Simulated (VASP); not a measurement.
**SnI₄ (space group P-43m): computed properties**

All values below come from LDA (Ceperley-Alder, Perdew-Zunger), VASP's LDA PAW potentials (set 64) (plane waves; VASP 6.6.1).

```yaml
space_group: P-43m (215)
cell: a = 5.852 Å, b = 5.852 Å, c = 5.852 Å, α = 90.00°, β = 90.00°, γ = 90.00°
volume_per_atom: 40.08 Å³/atom
band gap (over mesh and band path): 0.14 eV
smallest direct gap (over mesh and band path): 0.14 eV
band_edge_character_without_spin_orbit_coupling: direct, Γ to Γ
band_gap_with_spin_orbit_coupling: none (metallic)
density: 5.19 g/cm³
optical Γ-point spectrum: 41 (×3), 48 (×3), 68 (×2), 137, 197 (×3) cm⁻¹
```

```
SnI4
1.0
    5.85210     0.00000     0.00000
    0.00000     5.85210     0.00000
    0.00000     0.00000     5.85210
Sn I
1 4
Cartesian
  0.00000   0.00000   0.00000
  1.54590   4.30620   4.30620
  4.30620   4.30620   1.54590
  4.30620   1.54590   4.30620
  1.54590   1.54590   1.54590
```

Unless said otherwise, spin-orbit coupling is left out, though it shifts the bands of the heavy elements here.

The structure comes from a computed database's SnI4 entry (P-43m); how it stands against other phases isn't given here. It was relaxed first, which changed the volume by -22 %. Symmetry was kept, so distortions that lower it aren't found.
